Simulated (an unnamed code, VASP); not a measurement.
# SiC: VASP beside the unnamed code

Aim: how closely do two programs agree when they are given the same cell, functional and k mesh? The cell is taken from a series of runs on this material, whose earlier steps may have relaxed, scaled, displaced or heated it; both programs get it as it stands.

Calculated with the unnamed code; plane waves, with VASP 6.6.1 beside it; PBE0.

## (1) Set-up

The cell holds 2 atoms: 1 Si and 1 C. Cell: a = 3.097 Å, b = 3.097 Å, c = 23.200 Å, α = 90.0°, β = 90.0°, γ = 120.0°. Vacuum lies along c.

## (2) VASP: single point, PBE0

With cell and atoms fixed, the geometry can't cause a difference; cores, projectors, grids and the points listed under the comparison can.

Lines of VASP's logs that name or quote its potential files are left out.

The run reads the wave functions of an earlier VASP run, which isn't shown here.

File INCAR:

```
SYSTEM = SiC
PREC = Accurate
ENCUT = 520
EDIFF = 1E-06
NELM = 100
ISMEAR = 0
SIGMA = 0.01
LREAL = .FALSE.
ALGO = Normal
LHFCALC = .TRUE.
AEXX = 0.25
GGA = PE
LASPH = .TRUE.
NBANDS = 10
PRECFOCK = Fast
LORBIT = 11
LWAVE = .FALSE.
LCHARG = .FALSE.
KPAR = 8
ISIF = 2
LDIPOL = .TRUE.
IDIPOL = 3
DIPOL = 0.5 0.5 0.5
LVHAR = .TRUE.
```

File POSCAR:

```
SiC
1.0
    3.0965798456      0.0000000000      0.0000000000
   -1.5482899228      2.6817168112      0.0000000000
    0.0000000000      0.0000000000     23.2000000000
Si C
1 1
Direct
    0.3333333333      0.6666666667      0.4999996192
    0.6666666667      0.3333333333      0.5000003808
```

File KPOINTS:

```
Automatic mesh
0
Gamma
9 9 1
0 0 0
```

The projector-augmented-wave data sets are Si and C (PBE family, release 64).

Run with:

```bash
$ mpirun -np 8 vasp_std
```

Numbers of over 12 decimals in the logs are rounded to 6 here.

The program printed:

```text
[banner, memory and clock lines left out]
running    8 mpi-ranks, on    1 nodes
 distrk:  each k-point on    1 cores,    8 groups
 distr:  one band on    1 cores,    1 groups

 POSCAR found type information on POSCAR SiC
 POSCAR found :  2 types and       2 ions
|                                                                             |
|           W    W    AA    RRRRR   N    N  II  N    N   GGGG   !!!           |
|           W    W   A  A   R    R  NN   N  II  NN   N  G    G  !!!           |
|           W    W  A    A  R    R  N N  N  II  N N  N  G       !!!           |
|           W WW W  AAAAAA  RRRRR   N  N N  II  N  N N  G  GGG   !            |
|           WW  WW  A    A  R   R   N   NN  II  N   NN  G    G                |
|           W    W  A    A  R    R  N    N  II  N    N   GGGG   !!!           |
|                                                                             |
|     For optimal performance we recommend to set                             |
|       NCORE = 2 up to number-of-cores-per-socket                            |
|     NCORE specifies how many cores store one orbital (NPAR=cpu/NCORE).      |
|     This setting can greatly improve the performance of VASP for DFT.       |
|     The default, NCORE=1 might be grossly inefficient on modern             |
|     multi-core architectures or massively parallel machines. Do your        |
|     Unfortunately you need to use the default for GW and RPA                |
|     calculations (for HF NCORE is supported but not extensively tested      |
|     yet).                                                                   |
|                                                                             |

 LDA part: xc-table for (Slater+PW92), standard interpolation
 found WAVECAR, reading the header
 POSCAR, INCAR and KPOINTS ok, starting setup
 FFT: planning ... GRIDC
 FFT: planning ... GRID_SOFT
 FFT: planning ... GRID
 reading WAVECAR
 the WAVECAR file was read successfully
 initial charge from wavefunction
 entering main loop
       N       E                     dE             d eps       ncg     rms          rms(c)
DAV:   1    -0.173294571475E+02   -0.17329E+02   -0.37740E-01   338   0.391E+00    0.283E+00
DAV:   2    -0.173328290347E+02   -0.33719E-02   -0.88420E-03   358   0.508E-01    0.185E+00
DAV:   3    -0.173319032821E+02    0.92575E-03   -0.75474E-04   362   0.159E-01    0.107E+00
DAV:   4    -0.173316041173E+02    0.29916E-03   -0.36279E-04   416   0.906E-02    0.604E-01
DAV:   5    -0.173315241734E+02    0.79944E-04   -0.82687E-05   368   0.481E-02    0.341E-01
DAV:   6    -0.173314975845E+02    0.26589E-04   -0.18839E-05   336   0.296E-02    0.193E-01
DAV:   7    -0.173314898625E+02    0.77220E-05   -0.65674E-06   342   0.187E-02    0.110E-01
DAV:   8    -0.173314880095E+02    0.18530E-05   -0.17323E-06   324   0.990E-03    0.628E-02
DAV:   9    -0.173314877780E+02    0.23150E-06   -0.52277E-07   310   0.522E-03
   1 F= -.17331488E+02 E0= -.17331488E+02  d E =-.261151E-40
```

From OUTCAR (step 2):

```text
ion  position               nearest neighbor table
   1  0.333  0.667  0.500-   2 1.79   2 1.79   2 1.79
   2  0.667  0.333  0.500-   1 1.79   1 1.79   1 1.79

  LATTYP: Found a hexagonal cell.
 ALAT       =     3.0965798456
 C/A-ratio  =     7.4921368596

 Subroutine GETGRP returns: Found 12 space group operations
 (whereof 12 operations were pure point group operations)

The static configuration has the point symmetry D_3h.

 Found     12 irreducible k-points:

   k-points           NKPTS =     12   k-points in BZ     NKDIM =     81   number of bands    NBANDS=     10

   dimension x,y,z NGX =    24 NGY =   24 NGZ =  180
   dimension x,y,z NGXF=    48 NGYF=   48 NGZF=  360

   ENCUT  =  520.0 eV  38.22 Ry    6.18 a.u.   5.76  5.76 43.14*2*pi/ulx,y,z

   NELECT =       8.0000    total number of electrons

 k-points in reciprocal lattice and weights: Automatic mesh
   0.00000000  0.00000000  0.00000000       0.012
   0.11111111  0.00000000  0.00000000       0.074
   0.22222222  0.00000000  0.00000000       0.074
   0.33333333  0.00000000  0.00000000       0.074
   0.44444444  0.00000000  0.00000000       0.074
   0.11111111  0.11111111  0.00000000       0.074
   0.22222222  0.11111111  0.00000000       0.148
   0.33333333  0.11111111  0.00000000       0.148
   0.44444444  0.11111111  0.00000000       0.074
   0.22222222  0.22222222  0.00000000       0.074
   0.33333333  0.22222222  0.00000000       0.148
   0.33333333  0.33333333  0.00000000       0.025

  exchange ACFDT corr.  =         0.00000000  see jH, gK, PRB 81, 115126

 dipolmoment           0.000000      0.000000      0.000012 electrons x Angstroem

 average (electrostatic) potential at core
       1 -88.2841       2 -52.4372

 E-fermi :  -4.3461

 k-point     1 :       0.0000    0.0000    0.0000
  band No.  band energies     occupation
      1     -19.7586      2.00000
      2      -8.7147      2.00000
      3      -6.0603      2.00000
      4      -6.0603      2.00000
      5       0.0759      0.00000
      6       1.3060      0.00000
      7       1.4029      0.00000
      8       2.1852      0.00000
      9       2.1965      0.00000
    ...

 k-point     2 :       0.1111    0.0000    0.0000
  band No.  band energies     occupation
      1     -19.5374      2.00000
      2      -8.4732      2.00000
      3      -6.9810      2.00000
      4      -6.3149      2.00000
      5       0.3881      0.00000
      6       1.5541      0.00000
      7       1.6648      0.00000
      8       2.4385      0.00000
      9       2.4611      0.00000
    ...

 k-point     3 :       0.2222    0.0000    0.0000
  band No.  band energies     occupation
      1     -18.8884      2.00000
      2      -8.9953      2.00000
      3      -7.7613      2.00000
      4      -6.8725      2.00000
      5       1.0909      0.00000
      6       2.2524      0.00000
      7       2.4124      0.00000
      8       2.8897      0.00000
      9       3.0709      0.00000
    ...

  Total       -1.0435825     -1.0435825     -0.0046039      0.0000000     -0.0000000     -0.0000000
  in kB       -8.6786902     -8.6786902     -0.0382869      0.0000000     -0.0000000     -0.0000000
  external PRESSURE =      -5.7985558 kB  Pullay stress =       0.0000000 kB

  energy-cutoff  :      520.00
  volume of cell :      192.66
      direct lattice vectors                 reciprocal lattice vectors
     3.096579846  0.000000000  0.000000000     0.322936934  0.186447726  0.000000000
    -1.548289923  2.681716811  0.000000000     0.000000000  0.372895451  0.000000000
     0.000000000  0.000000000 23.200000000     0.000000000  0.000000000  0.043103448

 POSITION                                       TOTAL-FORCE (eV/Angst)
 -----------------------------------------------------------------------------------
     -0.00000      1.78781     11.59999        -0.000000      0.000000      0.000000
      1.54829      0.89391     11.60001         0.000000     -0.000000      0.000000
 -----------------------------------------------------------------------------------
    total drift:                               -0.000002     -0.000002     -0.000546

  FREE ENERGIE OF THE ION-ELECTRON SYSTEM (eV)
  ---------------------------------------------------
  free  energy   TOTEN  =       -17.3314877780 eV

  energy  without entropy=      -17.3314877780  energy(sigma->0) =      -17.33148778

 vacuum level on the upper side and lower side of the slab         1.422         1.422

 total charge
# of ion       s       p       d       tot
------------------------------------------
    1        0.751   0.985   0.000   1.736
    2        0.846   1.693   0.000   2.539
--------------------------------------------------
tot          1.597   2.678   0.000   4.275

[... 3 further parts left out ...]
```

The k-mesh is coarse for unscreened exact exchange, which converges slowly with it.

[end of part 1 of 2]

[Lines on the potential files, build, host, timing and source positions are cut from VASP's logs without a mark.]

[Logs are printed without paths, hosts, clocks, repeated set-up lines and the standing remarks that a program may print on its own settings, such as how far it seeks lower states.]

[Hosts, paths, dates, database ids (printed as entryN), source tags and the programs' standing remarks are cut or masked in the printed files.]

[VASP runs that did not converge can be left out without a line of their own.]
